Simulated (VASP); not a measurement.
Here is a VASP 6.6.1 calculation.

The input INCAR:

```
ALGO = Normal
EDIFF = 1E-7
ENCUT = 520
GGA = PE
ISIF = 2
ISMEAR = 0
ISPIN = 2
LASPH = True
LCHARG = True
LELF = True
LMAXMIX = 4
LORBIT = 11
LREAL = False
LVHAR = True
LWAVE = False
MAGMOM = -2 0.5 4 -2
NBANDS = 30
NELM = 150
PREC = Accurate
SIGMA = 0.1
```

KPOINTS

```
k-points
0
Gamma
  4 4 2
```

Contents of POSCAR:

```
Ba2IrCl
1.0
    2.2654658600      3.9239019700      0.0000009700
   -2.2654658600      3.9239019700      0.0000009700
   -2.2654658600      1.3079654900      7.4064283200
Ir Cl Ba
1 1 2
Direct
    0.5024687946      0.0012642065      0.4988664376
   -0.0051532781     -0.0007238738      0.0018130204
    0.2381082490      0.5097417171      0.7334865120
    0.7608258439      0.4866559191      0.2671766612
```

Potentials or basis: VASP PAW PBE potentials, release 64 (Ir, Cl, Ba_sv).

Run with:

```console
$ cat potpaw_PBE.64/Ir/POTCAR potpaw_PBE.64/Cl/POTCAR potpaw_PBE.64/Ba_sv/POTCAR > POTCAR
$ mpirun -np 1 vasp_std > vasp.out
```

Estimate the band gap on the k mesh.

0.23 eV, indirect (least direct gap 0.56 eV).

Estimate the largest force.

0.624 eV/Å.

Estimate the pressure.

1.0 GPa.

Predict the net moment.

0.00 μB per cell.

Stress tensor (GPa, compression positive):
```
1.09 0.01 0.05
0.01 1.06 0.04
0.05 0.04 1.00
```

Caveat: the k mesh is coarse (spacing up to 0.42 Å⁻¹), so the values aren't converged; spin-orbit coupling is left out, which moves the levels of the heavy elements. A k mesh can miss the band edges.

The PBE single point behind this (4 atoms in its input) needed 2.3 min (wall time) on one MPI rank of AMD EPYC 9R45 (Zen 5). The host was shared, so the time is rough.
